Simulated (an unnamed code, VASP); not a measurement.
BiP in VASP and in the unnamed code

```xyz
2
Lattice="3.8523 0.0000 0.0000 -1.9261 3.3362 0.0000 0.0000 0.0000 26.5857" Properties=species:S:1:pos:R:3 pbc="T T T"
P     0.0000    2.2241    8.4656
Bi    1.9261    1.1121    9.9272
```

Alike in both runs: task single point; functional PBE; k mesh 6 × 6 × 1; no spin polarisation.

```csv
,VASP,unnamed code
version,VASP 6.6.1,unnamed code
potentials or method,"VASP PAW PBE potentials, release 64 (P, Bi_d)",plane waves
plane-wave cutoff (eV),520,420
occupations,"gaussian, width 0.01 eV",fixed
valence electrons in the cell,20,20
```

|  | VASP | unnamed code | unnamed code less VASP |
| --- | --- | --- | --- |
| gap on the k mesh at the Fermi level (eV) | 1.51 | 1.51 | +0.002 |
| rms of the force components (eV/Å) | 0.129 | 0.132 | +0.0032 |

Atom by atom the forces differ by 0.003 eV/Å (rms over components).

Caveats: spin-orbit coupling is left out, which as a rule narrows the gap of such compounds by several tenths of an eV. PBE gaps usually lie below the measured ones, often by a third to a half.

Time and hardware:

|  | VASP | unnamed code |
| --- | --- | --- |
| wall time | not given | 5.1 s |
| run on | 1 core | 4 threads |
| processor | Intel Xeon Platinum 8259CL (Skylake/Cascade Lake) | not recorded |
| launch command | `mpirun -np 1 vasp_std > vasp.out` | `dft run input.yaml --threads 4 --pin off --max-ram 4608MiB --backend cpu --events-out ev --progress --plain --runs-dir out` |

Each time is that of a single run on a shared host, so it is rough. A time includes anything else that the run computed. The unnamed code was a development build. These times show the scale of the cost.
